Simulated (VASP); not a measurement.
# TeRh (F-43m) in VASP: a series of runs, part 2 of 2

VASP 6.6.1. Earlier steps stand in the parts before.

## (3) Relaxation of cell and atoms, PBE

This run uses another cell than the first one, of 23.88 Å³/atom.

Input file INCAR:

```
SYSTEM = TeRh
ALGO = Normal
EDIFF = 1E-7
EDIFFG = -0.04
ENCUT = 500
GGA = PE
GGA_COMPAT = .False.
IBRION = 2
ISIF = 3
ISMEAR = 0
LASPH = .True.
LCHARG = .False.
LREAL = .False.
LWAVE = .False.
NELM = 120
NELMIN = 4
NSW = 90
PREC = Accurate
SIGMA = 0.1
```

Input file KPOINTS:

```
k-points
0
Gamma
  6 6 6
  0 0 0
```

Input file POSCAR:

```
TeRh
1.0
    0.0000000000      2.8797241400      2.8797241400
    2.8797241400      0.0000000000      2.8797241400
    2.8797241400      2.8797241400      0.0000000000
Te Rh
1 1
Direct
    0.0000000000      0.0000000000      0.0000000000
    0.7500000000      0.7500000000      0.7500000000
```

Potentials or basis: VASP PAW PBE potentials, release 64 (Te, Rh_pv).

The run is started by

```console
> cat potpaw_PBE.64/Te/POTCAR potpaw_PBE.64/Rh_pv/POTCAR > POTCAR
> mpirun -np 1 vasp_std > vasp.out
```

OUTCAR:

```text
SYSTEM = TeRh
   EDIFF = 1E-7
   EDIFFG = -0.04
   ENCUT = 500
   GGA = PE
   IBRION = 2
   ISIF = 3
   ISMEAR = 0
   LASPH = .True.
   LREAL = .False.
   NELM = 120
   NELMIN = 4
   NSW = 90
   PREC = Accurate

 ion  position               nearest neighbor table
   1  0.000  0.000  0.000-   2 2.49   2 2.49   2 2.49   2 2.49
   2  0.750  0.750  0.750-   1 2.49   1 2.49   1 2.49   1 2.49

  LATTYP: Found a face centered cubic cell.
 ALAT       =     5.7594482800

  Lattice vectors:

 A1 = (   0.0000000000,   2.8797241400,   2.8797241400)
 A2 = (   2.8797241400,   0.0000000000,   2.8797241400)
 A3 = (   2.8797241400,   2.8797241400,   0.0000000000)

Analysis of symmetry for initial positions (statically):
=====================================================================
[... 217 lines left out ...]
      6       1.5908      2.00000
      7       1.5908      2.00000
      8       3.7144      2.00000
      9       3.7144      2.00000
     10       7.9798      0.00000
     11       7.9798      0.00000
     12       7.9798      0.00000
     13       8.0579      0.00000
     14      11.5404      0.00000
[... 288 lines left out ...]
--------------------------------------- Ionic step        3  -------------------------------------------

 number of electron      21.0000003 magnetization

 Free energy of the ion-electron system (eV)
  ---------------------------------------------------
  ext. energy  EPLUGINS =         0.00000000
  ---------------------------------------------------
  free energy    TOTEN  =       -10.55192934 eV

  energy without entropy =      -10.54808567  energy(sigma->0) =      -10.55000750

 E-fermi :   6.4855     XC(G=0): -10.0147

 val. band max:        6.4543009061   @ k =   0.3333   0.3333   0.0000
 cond. band min:       6.6143227862   @ k =   0.3333   0.3333   0.0000
 fundamental gap:      0.1600218801
 Fermi energy:         6.4854506612

 k-point     1 :       0.0000    0.0000    0.0000
  band No.  band energies     occupation
      1     -39.5188      2.00000
      2     -39.5188      2.00000
      3     -39.5188      2.00000
      4      -6.0236      2.00000
      5       2.2668      2.00000
      6       2.2668      2.00000
      7       2.2668      2.00000
      8       4.5437      2.00000
      9       4.5437      2.00000
     10       9.5215      0.00000
     11       9.5215      0.00000
     12       9.5215      0.00000
     13       9.5290      0.00000
     14      12.8141      0.00000
[... 282 lines left out ...]
  FREE ENERGIE OF THE ION-ELECTRON SYSTEM (eV)
  ---------------------------------------------------
  free  energy   TOTEN  =       -10.5519293371 eV

  energy  without entropy=      -10.5480856702  energy(sigma->0) =      -10.55000750

 reached required accuracy - stopping structural energy minimisation
```

OSZICAR:

```text
N       E                     dE             d eps       ncg     rms          rms(c)
DAV:   1     0.130454058648E+03    0.13045E+03   -0.11842E+04   504   0.132E+03
DAV:   2    -0.741816102355E+01   -0.13787E+03   -0.13481E+03   496   0.332E+02
DAV:   3    -0.105253319600E+02   -0.31072E+01   -0.30513E+01   520   0.521E+01
[... 36 lines left out ...]
DAV:   8    -0.105519359480E+02   -0.17270E-04   -0.43648E-05   526   0.622E-02    0.240E-02
DAV:   9    -0.105519302091E+02    0.57389E-05   -0.94458E-06   472   0.238E-02    0.894E-03
DAV:  10    -0.105519295279E+02    0.68122E-06   -0.46748E-07   480   0.566E-03    0.823E-03
DAV:  11    -0.105519293721E+02    0.15581E-06   -0.35306E-08   314   0.120E-03    0.267E-03
DAV:  12    -0.105519293371E+02    0.35034E-07   -0.18610E-08   224   0.878E-04
   3 F= -.10551929E+02 E0= -.10550008E+02  d E =-.952703E-01
```

CONTCAR:

```text
TeRh
   1.00000000000000
     0.0000000000000000    2.9580487030391360    2.9580487030391360
     2.9580487030391360    0.0000000000000000    2.9580487030391360
     2.9580487030391360    2.9580487030391360   -0.0000000000000000
  Te              Rh
     1     1
Direct
     0.0000000000000000    0.0000000000000000    0.0000000000000000
     0.7500000000000000    0.7500000000000000    0.7500000000000000

  0.00000000E+00  0.00000000E+00  0.00000000E+00
  0.00000000E+00  0.00000000E+00  0.00000000E+00
```

Run time: 41 s. Hardware: 1 thread of Intel Xeon 8481C, shared host; peak memory 0.18 GiB.

Results:

```
Free energy                           : -10.5519 eV
Relaxed volume                        : 25.88 Å³/atom
Relaxed cell                          : a = 4.183 Å, b = 4.183 Å, c = 4.183 Å, α = 60.00°, β = 60.00°, γ = 60.00°
Space group after relaxing (to 0.1 Å) : F-43m (No. 216)
Energy gained by relaxing             : 47.6 meV/atom
Ionic steps                           : 3
Pressure after relaxing               : -0.1 GPa
Band gap on the k mesh                : zero (an odd number of electrons rules out a gap without spin polarisation)
```

The path:
| step | energy change (eV) | largest force (eV/Å) | pressure (GPa) | volume (Å³) |
| --- | --- | --- | --- | --- |
| 1 | 0.0000 | 0.0000 | 8.43 | 47.76 |
| 2 | 0.0270 | 0.0000 | -6.71 | 56.98 |
| 3 | -0.0953 | 0.0000 | -0.13 | 51.77 |

Final structure:
```xyz
2
Lattice="0.0000 2.9580 2.9580 2.9580 0.0000 2.9580 2.9580 2.9580 0.0000" Properties=species:S:1:pos:R:3 pbc="T T T"
Te    0.0000    0.0000    0.0000
Rh    4.4371    4.4371    4.4371
```

Caveat: spin-orbit coupling is left out, which moves the levels of the heavy elements; an odd number of electrons without spin polarisation forces a metal; a magnetic or distorted state may lie lower.

The gap in the log of VASP goes by the Fermi energy; the results here count the filled bands.